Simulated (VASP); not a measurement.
A cell of Li$_{2}$Se (antifluorite) near equilibrium:

```yaml
crystal:
  lattice:
    - [0.00000, 2.98545, 2.98545]
    - [2.98545, 0.00000, 2.98545]
    - [2.98545, 2.98545, 0.00000]
  atoms:
    - { symbol: Li, position: [0.25000, 0.25000, 0.25000] }
    - { symbol: Li, position: [0.75000, 0.75000, 0.75000] }
    - { symbol: Se, position: [0.00000, 0.00000, 0.00000] }
```

All values below come from r2SCAN meta-GGA, VASP's PBE PAW potentials (set 64) (plane waves; VASP).

```tsv
run	ΔE (meV/atom)	σxx	σyy	σzz	largest shear component, with its sign (GPa)	largest force (eV/Å)	gap (eV)
as it is	0.0	0.02	0.02	0.02	0.00	0.000	3.45
after one change	0.0	-0.06	-0.06	-0.05	-0.15	0.004	3.44
```
Stress is in GPa, positive when the cell is compressed; gaps are those on the k-mesh, and 0.00 means metallic.

Question: Which change was made?
A) atom 3 (Se) moved by -0.200 Å along y
B) shear strain γ_xy = +0.5 %
C) shear strain γ_xy = +2.0 %
D) biaxial strain of -0.5 % in the yz plane

Answer: B, shear strain γ_xy = +0.5 %

The shear stress is the signal here. The nearly equal shift of the three normal stresses is a numerical artefact: in a cubic crystal a small shear leaves them unchanged to first order.
